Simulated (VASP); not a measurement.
Computed with PBE GGA, VASP's PBE PAW potentials (set 64) (plane waves; VASP).

A VASP calculation is set up with these files.

**INCAR**
```
LMAXMIX  =  4   # l cut-off of mixed one-centre charges
LVHAR  =  .TRUE.
LWAVE  =  .FALSE.
ENCUT  =  450   # plane-wave cut-off (eV)
PREC  =  Normal
NELM  =  100   # most electronic steps
NELMIN  =  4
LREAL  =  .FALSE.   # projection in real space or not
LORBIT  =  11
LASPH  =  .TRUE.   # aspherical one-centre terms
LCHARG  =  .FALSE.
IDIPOL  =  3
ISMEAR  =  0   # Gaussian
SIGMA  =  0.05   # width (eV)
EDIFF  =  1E-6   # SCF stop (eV)
GGA  =  PE   # PBE
ALGO  =  Normal   # blocked Davidson
SYSTEM  =  CdO(100) slab
DIPOL  =  0.5 0.5 0.5
LDIPOL  =  .TRUE.
```

**POSCAR**
```
CdO(100) slab
1
    3.3818138864     0.0000000000     0.0000000000
    0.0000000000     3.3818138864     0.0000000000
    0.0000000000     0.0000000000    29.6114596113
Cd O
6 6
Direct
  0.0000000000   0.5000000000   0.2984430265
  0.5000000000   0.0000000000   0.3785714179
  0.0000000000   0.5000000000   0.4595933281
  0.5000000000   0.0000000000   0.5404066719
  0.0000000000   0.5000000000   0.6214285821
  0.5000000000   0.0000000000   0.7015569735
  0.0000000000   0.5000000000   0.3788578051
  0.5000000000   0.0000000000   0.2980209450
  0.0000000000   0.5000000000   0.5403489313
  0.5000000000   0.0000000000   0.4596510687
  0.0000000000   0.5000000000   0.7019790550
  0.5000000000   0.0000000000   0.6211421949
```

**KPOINTS**
```
Automatic mesh
0
Gamma
6 6 1
0 0 0
```

POTCAR, in this order: Cd O (PBE.64 set). Program: vasp_std. Read from the step before: WAVECAR.

The resulting files:

### OUTCAR
```
 ion  position               nearest neighbor table
   1  0.000  0.500  0.298-   7 2.38   8 2.39   8 2.39   8 2.39   8 2.39   2 3.37   2 3.37   2 3.37
                             2 3.37
   2  0.500  0.000  0.379-   8 2.39   7 2.39   7 2.39   7 2.39   7 2.39  10 2.40   1 3.37   1 3.37
                             1 3.37   1 3.37   3 3.39   3 3.39   3 3.39   3 3.39
   3  0.000  0.500  0.460-   7 2.39   9 2.39  10 2.39  10 2.39  10 2.39  10 2.39   4 3.38   4 3.38
                             4 3.38   4 3.38   2 3.39   2 3.39   2 3.39   2 3.39
   4  0.500  0.000  0.540-  12 2.39  10 2.39   9 2.39   9 2.39   9 2.39   9 2.39   3 3.38   3 3.38
                             3 3.38   3 3.38   5 3.39   5 3.39   5 3.39   5 3.39
   5  0.000  0.500  0.621-  11 2.39  12 2.39  12 2.39  12 2.39  12 2.39   9 2.40   6 3.37   6 3.37
                             6 3.37   6 3.37   4 3.39   4 3.39   4 3.39   4 3.39
   6  0.500  0.000  0.702-  12 2.38  11 2.39  11 2.39  11 2.39  11 2.39   5 3.37   5 3.37   5 3.37
                             5 3.37
   7  0.000  0.500  0.379-   1 2.38   3 2.39   2 2.39   2 2.39   2 2.39   2 2.39
   8  0.500  0.000  0.298-   2 2.39   1 2.39   1 2.39   1 2.39   1 2.39
   9  0.000  0.500  0.540-   3 2.39   4 2.39   4 2.39   4 2.39   4 2.39   5 2.40
  10  0.500  0.000  0.460-   4 2.39   3 2.39   3 2.39   3 2.39   3 2.39   2 2.40
  11  0.000  0.500  0.702-   5 2.39   6 2.39   6 2.39   6 2.39   6 2.39
  12  0.500  0.000  0.621-   6 2.38   4 2.39   5 2.39   5 2.39   5 2.39   5 2.39
  LATTYP: Found a simple tetragonal cell.
 ALAT       =     3.3818138864
 C/A-ratio  =     8.7560878883
 Subroutine PRICEL returns:
 Original cell was already a primitive cell.
 Subroutine GETGRP returns: Found 16 space group operations
The static configuration has the point symmetry D_2d.
 The point group associated with its full space group is D_4h.
The dynamic configuration has the point symmetry D_2d.
 Subroutine INISYM returns: Found 16 space group operations
 Subroutine IBZKPT returns following result:
 Found     10 irreducible k-points:

 Following reciprocal coordinates:
            Coordinates               Weight
  0.000000  0.000000  0.000000      1.000000
  0.166667  0.000000  0.000000      4.000000
  0.333333  0.000000  0.000000      4.000000
  0.500000  0.000000  0.000000      2.000000
  0.166667  0.166667  0.000000      4.000000
  0.333333  0.166667  0.000000      8.000000
...
```

**OSZICAR**
```
       N       E                     dE             d eps       ncg     rms          rms(c)
DAV:   1    -0.456153740367E+02   -0.45615E+02   -0.11453E-03  1648   0.239E-01    0.836E-02
DAV:   2    -0.456155785689E+02   -0.20453E-03   -0.62370E-03  2168   0.465E-01    0.148E-01
DAV:   3    -0.456152292568E+02    0.34931E-03   -0.16008E-03  2072   0.222E-01    0.220E-02
DAV:   4    -0.456152362287E+02   -0.69719E-05   -0.11815E-04  1328   0.427E-02    0.123E-02
DAV:   5    -0.456152361596E+02    0.69154E-07   -0.86127E-06  1144   0.136E-02
   1 F= -.45615236E+02 E0= -.45613750E+02  d E =-.297206E-02
```

### OUTCAR
```
------------------------ aborting loop because EDIFF is reached ----------------------------------------
  FORCE on cell =-STRESS in cart. coord.  units (eV):
  Direction    XX          YY          ZZ          XY          YZ          ZX
  --------------------------------------------------------------------------------------
  Total       -5.1069739     -5.1069739     -1.3049430      0.0000000      0.0000000      0.0000000
  in kB      -24.1610052    -24.1610052     -6.1736629      0.0000000      0.0000000      0.0000000
  external PRESSURE =     -18.1652244 kB  Pullay stress =       0.0000000 kB
  volume of cell :      338.66
      direct lattice vectors                 reciprocal lattice vectors
     3.381813886  0.000000000  0.000000000     0.295699300  0.000000000  0.000000000
     0.000000000  3.381813886  0.000000000     0.000000000  0.295699300  0.000000000
     0.000000000  0.000000000 29.611459611     0.000000000  0.000000000  0.033770709
 POSITION                                       TOTAL-FORCE (eV/Angst)
 -----------------------------------------------------------------------------------
      0.00000      1.69091      8.83733        -0.000000     -0.000000      0.012341
      1.69091      0.00000     11.21005        -0.000000     -0.000000     -0.000555
      0.00000      1.69091     13.60923        -0.000000      0.000000     -0.006748
      1.69091      0.00000     16.00223         0.000000     -0.000000      0.006748
      0.00000      1.69091     18.40141         0.000000     -0.000000      0.000555
      1.69091      0.00000     20.77413        -0.000000     -0.000000     -0.012341
      0.00000      1.69091     11.21853        -0.000000     -0.000000      0.004328
      1.69091      0.00000      8.82484        -0.000000     -0.000000     -0.004450
      0.00000      1.69091     16.00052         0.000000     -0.000000      0.017748
      1.69091      0.00000     13.61094        -0.000000     -0.000000     -0.017748
      0.00000      1.69091     20.78662         0.000000     -0.000000      0.004450
      1.69091      0.00000     18.39293        -0.000000     -0.000000     -0.004328
 -----------------------------------------------------------------------------------
    total drift:                                0.000000      0.000000      0.000000
  FREE ENERGIE OF THE ION-ELECTRON SYSTEM (eV)
  ---------------------------------------------------
  free  energy   TOTEN  =       -45.6152361596 eV

  energy  without entropy=      -45.6122641006  energy(sigma->0) =      -45.61375013

 total charge

# of ion       s       p       d       tot
------------------------------------------
    1        0.337   0.207   9.619  10.163
    2        0.333   0.237   9.640  10.210
    3        0.329   0.234   9.640  10.204
    4        0.329   0.234   9.640  10.204
    5        0.333   0.237   9.640  10.210
    6        0.337   0.207   9.619  10.163
    7        1.585   3.339   0.000   4.924
    8        1.584   3.302   0.000   4.886
    9        1.585   3.335   0.000   4.920
   10        1.585   3.335   0.000   4.920
   11        1.584   3.302   0.000   4.886
   12        1.585   3.339   0.000   4.924
--------------------------------------------------
tot         11.505  21.310  57.799  90.615
```
(Selected blocks of OUTCAR.)

At this cut-off the stress carries a Pulay error, which pulls relaxed volumes low.

The cell is a thin slab with vacuum, built from CdO (rock salt): (100) face.
